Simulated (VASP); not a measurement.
# BaTiO3 with rev-vdW-DF2: from relaxation to properties

Wanted: the relaxed cell of BaTiO3 and its properties. The steps: full relaxation (rev-vdW-DF2), second relaxation, density, ELF and potential (rev-vdW-DF2), band structure (rev-vdW-DF2), total and projected DOS (rev-vdW-DF2), vibrations at Γ (rev-vdW-DF2) and optical spectrum (rev-vdW-DF2). The start is a cell from a database of measured crystal structures.

Program: VASP 6.6.1. Level of theory: rev-vdW-DF2; plane waves and PAW (Ba_sv, Ti_sv, O). Results are calculated unless marked as measured.

**1. Starting point**

Before any relaxation, the start is as follows. Symmetry: R3m, No. 160, trigonal system. Conventional cell: a = 5.655 Å, b = 5.655 Å, c = 6.955 Å, α = 90.00°, β = 90.00°, γ = 120.00°. Ba has 12 O at 2.79 to 2.89 Å nearest. Nearest to Ti lie 6 O at 1.87 to 2.14 Å. O has 2 Ti at 1.87 to 2.14 Å and 4 Ba at 2.79 to 2.89 Å nearest. Farther neighbours and most contacts between anions are not listed.

Structure file:

```xyz
5
Lattice="2.8274 1.6324 2.3184 -2.8274 1.6324 2.3184 0.0000 -3.2648 2.3184" Properties=species:S:1:pos:R:3 pbc="T T T"
Ba    0.0000    0.0000    0.0000
Ti    0.0000    0.0000    3.3698
O     0.0000    1.6033    2.3988
O    -1.3885   -0.8017    2.3988
O     1.3885   -0.8017    2.3988
```

**2. Full relaxation (rev-vdW-DF2)**

Properties are meant for the cell that this level of theory prefers, so cell and atoms are relaxed first (ISIF = 3) until forces and stress are small; EDIFFG sets the threshold. rev-vdW-DF2 revises the exchange of vdW-DF2 for solids. LUSE_VDW switches on a nonlocal correlation term for dispersion.

Input file INCAR:

```
SYSTEM = BaTiO3
PREC = Accurate
ENCUT = 520
EDIFF = 1E-06
NELM = 100
ISMEAR = 0
SIGMA = 0.05
LREAL = .FALSE.
ALGO = Normal
GGA = MK
AGGAC = 0
LUSE_VDW = .TRUE.
PARAM1 = 0.1234
PARAM2 = 0.711357
ZAB_VDW = -1.8867
LASPH = .TRUE.
NBANDS = 26
LORBIT = 11
LWAVE = .FALSE.
LCHARG = .FALSE.
KPAR = 4
IBRION = 2
NSW = 60
ISIF = 3
EDIFFG = -0.01
```

Input file POSCAR:

```
BaTiO3
1.0
    2.8273666084      1.6323808724      2.3183934932
   -2.8273666084      1.6323808724      2.3183934932
    0.0000000000     -3.2647617449      2.3183934932
Ba Ti O
1 1 3
Direct
    0.0000000000      0.0000000000      0.0000000000
    0.4845000000      0.4845000000      0.4845000000
    0.5086000000      0.5086000000      0.0175000000
    0.0175000000      0.5086000000      0.5086000000
    0.5086000000      0.0175000000      0.5086000000
```

Input file KPOINTS:

```
Automatic mesh
0
Gamma
6 6 6
0 0 0
```

PAW data sets: Ba_sv, Ti_sv and O (PBE family, release 64).

Command:

```bash
$ mpirun -np 4 vasp_std
```

The log of the run:

```text
[banner, memory and clock lines left out]
running    4 mpi-ranks, on    1 nodes
 distrk:  each k-point on    1 cores,    4 groups
 distr:  one band on    1 cores,    1 groups

 POSCAR found type information on POSCAR BaTiO
 POSCAR found :  3 types and       5 ions
|                                                                             |
|               ----> ADVICE to this user running VASP <----                  |
|                                                                             |
|     You have switched on vdW-DFT.                                           |
|     This routine was written and supplied by Jiri Klimes. We recommend      |
|     that you carefully read and cite the following publications:            |
|       J. Klimes, D.R. Bowler, A. Michelides                                 |
|          J. Phys.: Cond Matt. 22 022201 (2010)                              |
|       J. Klimes, D.R. Bowler, A. Michelides                                 |
|          Phys. Rev. B. 83, 195131 (2011)                                    |
|     and references therein.                                                 |
|                                                                             |

|                                                                             |
|               ----> ADVICE to this user running VASP <----                  |
|                                                                             |
|     You enforced a specific xc type in the INCAR file but a different       |
|     [... a line on the potential file left out ...]
|     I HOPE YOU KNOW WHAT YOU ARE DOING!                                     |
|                                                                             |

 LDA part: xc-table for (Slater+PW92), standard interpolation
 POSCAR, INCAR and KPOINTS ok, starting setup
 FFT: planning ... GRIDC
 FFT: planning ... GRID_SOFT
 FFT: planning ... GRID
 WAVECAR not read
 entering main loop
       N       E                     dE             d eps       ncg     rms          rms(c)
DAV:   1     0.466039651397E+03    0.46604E+03   -0.21211E+04  1664   0.168E+03
DAV:   2     0.606588207625E+01   -0.45997E+03   -0.44381E+03  2004   0.460E+02
DAV:   3    -0.405174750608E+02   -0.46583E+02   -0.46294E+02  2334   0.143E+02
DAV:   4    -0.427815044006E+02   -0.22640E+01   -0.22611E+01  2476   0.276E+01
DAV:   5    -0.428495458354E+02   -0.68041E-01   -0.68026E-01  2302   0.373E+00    0.239E+01
DAV:   6    -0.324105434887E+02    0.10439E+02   -0.65729E+01  2532   0.740E+01    0.102E+01
DAV:   7    -0.323818854363E+02    0.28658E-01   -0.12154E+01  2190   0.263E+01    0.717E+00
DAV:   8    -0.321998059390E+02    0.18208E+00   -0.81486E-01  2258   0.846E+00    0.338E+00
DAV:   9    -0.322245683958E+02   -0.24762E-01   -0.29181E-01  2408   0.459E+00    0.128E+00
DAV:  10    -0.322100065534E+02    0.14562E-01   -0.10174E-01  2152   0.358E+00    0.436E-01
DAV:  11    -0.322086486367E+02    0.13579E-02   -0.10421E-02  2140   0.635E-01    0.992E-02
DAV:  12    -0.322088123757E+02   -0.16374E-03   -0.17075E-03  2538   0.367E-01    0.126E-01
DAV:  13    -0.322085885667E+02    0.22381E-03   -0.77896E-04  2132   0.308E-01    0.643E-03
DAV:  14    -0.322085921151E+02   -0.35484E-05   -0.26061E-05  2100   0.382E-02    0.458E-03
DAV:  15    -0.322085922757E+02   -0.16052E-06   -0.19067E-06  1798   0.107E-02
   1 F= -.32208592E+02 E0= -.32208592E+02  d E =-.322086E+02
 curvature:   0.00 expect dE= 0.000E+00 dE for cont linesearch  0.000E+00
 trial: gam= 0.00000 g(F)=  0.103E-01 g(S)=  0.686E-01 ort = 0.000E+00 (trialstep = 0.100E+01)
 search vector abs. value=  0.789E-01
 bond charge predicted
       N       E                     dE             d eps       ncg     rms          rms(c)
DAV:   1    -0.326824198641E+02   -0.47383E+00   -0.17154E+01  2060   0.425E+01    0.596E+00
DAV:   2    -0.322601741367E+02    0.42225E+00   -0.17396E+00  2106   0.115E+01    0.213E+00
DAV:   3    -0.322001723887E+02    0.60002E-01   -0.47981E-01  1788   0.398E+00    0.917E-01
DAV:   4    -0.321932248999E+02    0.69475E-02   -0.10584E-01  2560   0.227E+00    0.418E-01
DAV:   5    -0.321962419161E+02   -0.30170E-02   -0.10417E-02  2344   0.719E-01    0.293E-01
DAV:   6    -0.321996480630E+02   -0.34061E-02   -0.86101E-03  2620   0.446E-01    0.219E-01
DAV:   7    -0.322006600821E+02   -0.10120E-02   -0.22894E-03  2054   0.317E-01    0.218E-02
DAV:   8    -0.322006831696E+02   -0.23087E-04   -0.32106E-04  2184   0.956E-02    0.442E-02
DAV:   9    -0.322006932600E+02   -0.10090E-04   -0.29186E-05  1970   0.434E-02    0.138E-02
DAV:  10    -0.322006935050E+02   -0.24509E-06   -0.69717E-06  2106   0.202E-02
   2 F= -.32200694E+02 E0= -.32200694E+02  d E =0.789877E-02
[...]
3 F= -.32225986E+02 E0= -.32225986E+02  d E =-.173940E-01
[...]
4 F= -.32225984E+02 E0= -.32225984E+02  d E =-.173915E-01
[...]
5 F= -.32226324E+02 E0= -.32226324E+02  d E =-.340177E-03
[...]
6 F= -.32226614E+02 E0= -.32226614E+02  d E =-.629877E-03
[...]
7 F= -.32226671E+02 E0= -.32226671E+02  d E =-.574513E-04
[...]
8 F= -.32226671E+02 E0= -.32226671E+02  d E =-.574746E-04
 curvature:  -0.74 expect dE=-0.779E-04 dE for cont linesearch -0.123E-07
 trial: gam= 1.06585 g(F)=  0.488E-04 g(S)=  0.570E-04 ort =-0.142E-05 (trialstep = 0.636E+00)
 search vector abs. value=  0.240E-03
 bond charge predicted
       N       E                     dE             d eps       ncg     rms          rms(c)
DAV:   1    -0.322265845946E+02    0.86569E-04   -0.16977E-02  2040   0.187E+00    0.375E-02
DAV:   2    -0.322267027350E+02   -0.11814E-03   -0.13099E-03  1668   0.251E-01    0.310E-02
DAV:   3    -0.322267038901E+02   -0.11550E-05   -0.49526E-05  2350   0.491E-02    0.152E-02
DAV:   4    -0.322267032356E+02    0.65446E-06   -0.53161E-06  2070   0.203E-02
   9 F= -.32226703E+02 E0= -.32226703E+02  d E =-.320631E-04
 trial-energy change:   -0.000032  1 .order   -0.000043   -0.000066   -0.000020
 step:   0.9058(harm=  0.9058)  dis= 0.00100  next Energy=   -32.226718 (dE=-0.472E-04)
 reached required accuracy - stopping structural energy minimisation
```

Run time: 3.5 min. Hardware: 4 MPI ranks of Intel Xeon Platinum 8488C (Sapphire Rapids), shared host; peak memory 1.6 GiB.

Lines that name or quote the potential files are left out of all logs, and their timing lines are given in words.

OUTCAR, selected parts (step 2):

```text
ion  position               nearest neighbor table
   1  0.000  0.000  0.000-   3 2.79   4 2.79   5 2.79   4 2.83   5 2.83   5 2.83   4 2.83   3 2.83
                             3 2.83   3 2.89   4 2.89   5 2.89   2 3.37   2 3.43   2 3.43   2 3.43
   2  0.484  0.484  0.484-   4 1.87   5 1.87   3 1.87   5 2.14   4 2.14   3 2.14   1 3.37   1 3.43
                             1 3.43   1 3.43   1 3.50   1 3.50   1 3.50   1 3.59
   3  0.509  0.509  0.017-   2 1.87   2 2.14   1 2.79   1 2.83   1 2.83   1 2.89
   4  0.017  0.509  0.509-   2 1.87   2 2.14   1 2.79   1 2.83   1 2.83   1 2.89
   5  0.509  0.017  0.509-   2 1.87   2 2.14   1 2.79   1 2.83   1 2.83   1 2.89

  LATTYP: Found a trigonal (rhomboedric) cell.
 ALAT       =     4.0042000000
 COS(alpha) =     0.0028448828

 Subroutine GETGRP returns: Found  6 space group operations
 (whereof  6 operations were pure point group operations)

The static configuration has the point symmetry C_3v.

 Found     32 irreducible k-points:

   k-points           NKPTS =     32   k-points in BZ     NKDIM =     32   number of bands    NBANDS=     26

   dimension x,y,z NGX =    30 NGY =   30 NGZ =   30
   dimension x,y,z NGXF=    60 NGYF=   60 NGZF=   60

   ENCUT  =  520.0 eV  38.22 Ry    6.18 a.u.   7.45  7.45  7.45*2*pi/ulx,y,z

   NELECT =      40.0000    total number of electrons

 k-points in reciprocal lattice and weights: Automatic mesh
   0.00000000  0.00000000  0.00000000       0.005
   0.16666667  0.00000000 -0.00000000       0.028
   0.33333333  0.00000000  0.00000000       0.028
   0.50000000  0.00000000  0.00000000       0.014
   0.16666667  0.16666667 -0.00000000       0.028
   0.33333333  0.16666667  0.00000000       0.056
   0.50000000  0.16666667 -0.00000000       0.056
  -0.33333333  0.16666667  0.00000000       0.056
  -0.16666667  0.16666667  0.00000000       0.028
[...]
-0.33333333  0.50000000  0.33333333       0.028
   0.50000000  0.50000000  0.50000000       0.005

 average (electrostatic) potential at core
       1 -33.0325       2 -76.9203       3 -69.9842       4 -69.9842       5 -69.9842

 E-fermi :   3.8476

 k-point     1 :       0.0000    0.0000    0.0000
  band No.  band energies     occupation
    ...
     16       2.1916      2.00000
     17       2.4272      2.00000
     18       2.9309      2.00000
     19       3.0575      2.00000
     20       3.0575      2.00000
     21       5.7605      0.00000
     22       5.7605      0.00000
     23       5.8956      0.00000
     24       7.7667      0.00000
     25       7.7667      0.00000
    ...

 k-point     2 :       0.1667    0.0000   -0.0000
  band No.  band energies     occupation
    ...
     16       1.9419      2.00000
     17       2.2463      2.00000
     18       2.5358      2.00000
     19       2.9417      2.00000
     20       2.9623      2.00000
     21       5.8046      0.00000
     22       6.1117      0.00000
     23       6.1474      0.00000
     24       7.7636      0.00000
     25       8.3688      0.00000
    ...

 k-point     3 :       0.3333    0.0000    0.0000
  band No.  band energies     occupation
    ...
     16       1.5825      2.00000
     17       1.9123      2.00000
     18       2.0184      2.00000
     19       2.6497      2.00000
     20       2.7319      2.00000
     21       5.8818      0.00000
     22       6.7534      0.00000
     23       6.8543      0.00000
     24       7.7518      0.00000
     25       9.1361      0.00000
    ...

Total vdW correction in eV:      6.2402814

  Total       -0.0297169     -0.0297169     -0.0036481     -0.0000000      0.0000000     -0.0000000
  in kB       -0.7259340     -0.7259340     -0.0891176     -0.0000000      0.0000000     -0.0000000
  external PRESSURE =      -0.5136619 kB  Pullay stress =       0.0000000 kB

  energy-cutoff  :      520.00
  volume of cell :       65.59
      direct lattice vectors                 reciprocal lattice vectors
     2.847909773  1.644241474  2.334395798     0.175567360  0.101363862  0.142792124
    -2.847909773  1.644241474  2.334395798    -0.175567360  0.101363862  0.142792124
     0.000000000 -3.288482948  2.334395798     0.000000000 -0.202727725  0.142792124

 POSITION                                       TOTAL-FORCE (eV/Angst)
 -----------------------------------------------------------------------------------
      0.00000     -0.00000      6.98817         0.000000     -0.000000      0.003583
      0.00000     -0.00000      3.39732        -0.000000      0.000000     -0.009057
      0.00000      1.61816      2.41898         0.000000     -0.003672      0.001825
     -1.40137     -0.80908      2.41898         0.003180      0.001836      0.001825
      1.40137     -0.80908      2.41898        -0.003180      0.001836      0.001825
 -----------------------------------------------------------------------------------
    total drift:                                0.000000     -0.000000     -0.002534

  FREE ENERGIE OF THE ION-ELECTRON SYSTEM (eV)
  ---------------------------------------------------
  free  energy   TOTEN  =       -32.2267032356 eV

  energy  without entropy=      -32.2267032356  energy(sigma->0) =      -32.22670324

Total vdW correction in eV:      6.2402294

 reached required accuracy - stopping structural energy minimisation

 total charge
# of ion       s       p       d       tot
------------------------------------------
    1        2.009   5.642   0.315   7.966
    2        2.215   6.266   1.770  10.251
    3        1.559   3.460   0.000   5.019
    4        1.559   3.460   0.000   5.019
    5        1.559   3.460   0.000   5.019
--------------------------------------------------
tot          8.902  22.286   2.085  33.274

[... 3 further parts left out ...]
```

CONTCAR:

```
BaTiO3
   1.00000000000000
     2.8479097729209317    1.6442414739651667    2.3343957980846763
    -2.8479097729209317    1.6442414739651667    2.3343957980846763
     0.0000000000000000   -3.2884829480317519    2.3343957980851635
  Ba              Ti              O
     1     1     3
Direct
     0.9978552473582809    0.9978552473582809    0.9978552473582808
     0.4851107147323317    0.4851107147323317    0.4851107147323322
     0.5094344500878737    0.5094344500878737    0.0173651377336368
     0.0173651377336368    0.5094344500878742    0.5094344500878738
     0.5094344500878742    0.0173651377336368    0.5094344500878738
```

The gap is read on the k-mesh alone, so it is an upper bound where the band edges lie off the mesh. Harder data sets than Ba_sv exist (the GW ones), and pressures, volumes and forces can shift noticeably with them. The PAW data sets were made with PBE, which is usual practice but a small mismatch for other functionals. The run keeps the 6 symmetry operations of its start, so it cannot find a distortion of lower symmetry.

Relaxation path:

```tsv
step	energy less that of the first step (eV)	largest force (eV/Å)	pressure (GPa)	volume (Å³)
1	0.0000	0.2897	3.84	64.20
2	0.0079	0.2736	-4.31	67.10
3	-0.0174	0.0835	-0.03	65.49
4	-0.0174	0.0839	0.02	65.46
5	-0.0177	0.0561	0.06	65.48
6	-0.0180	0.0292	0.08	65.51
7	-0.0181	0.0273	-0.10	65.59
8	-0.0181	0.0276	-0.11	65.59
9	-0.0181	0.0091	-0.05	65.59
```

```tsv
conventional cell, symmetrised	before	after	change
a (Å)	5.655	5.696	+0.7 %
b (Å)	5.655	5.696	+0.7 %
c (Å)	6.955	7.003	+0.7 %
volume (Å³/atom)	12.84	13.12	+2.2 %
```

The atoms that moved most (Å, as changes of fractional coordinates times the final cell):

```tsv
atom	dx	dy	dz	length
Ba1	0.000	0.000	-0.015	0.015
```

The relaxed structure:

```xyz
5
Lattice="2.8479 1.6442 2.3344 -2.8479 1.6442 2.3344 0.0000 -3.2885 2.3344" Properties=species:S:1:pos:R:3 pbc="T T T"
Ba    0.0000    0.0000   -0.0150
Ti    0.0000    0.0000    3.3973
O     0.0000    1.6182    2.4190
O    -1.4014   -0.8091    2.4190
O     1.4014   -0.8091    2.4190
```

This step gave:

```
electrons                       : 40
bands                           : 26
irreducible k-points            : 32
symmetry operations             : 6
free energy (TOTEN)             : -32.23 eV
Fermi energy                    : 3.848 eV
pressure                        : -0.05137 GPa
metallic                        : no
valence top at k                : 0.5, 0.5, 0.5
conduction bottom at k          : 0, 0, 0
least direct gap at k           : 0, 0, 0
SCF cycles over all ionic steps : 62
gap on the k-mesh               : 2.297 eV
least direct gap on the k-mesh  : 2.703 eV
```

It ends with a largest force of 0.009 eV/Å and a pressure of -0.05 GPa. The volume lies +2.2 % from that of the database's start.

[end of part 1 of 5]

[Lines on the potential files, build, host, timing and source positions are cut from VASP's logs without a mark.]

[Logs are printed without paths, hosts, clocks, repeated set-up lines and the standing remarks that a program may print on its own settings, such as how far it seeks lower states.]

[Hosts, paths, dates, database ids (printed as entryN), source tags and the programs' standing remarks are cut or masked in the printed files.]

[A measured line is paired with the nearest computed mode of its activity, which favours agreement.]

[In band tables of VASP the shares of atoms and orbitals are scaled to a sum of 1 inside the atoms' spheres.]
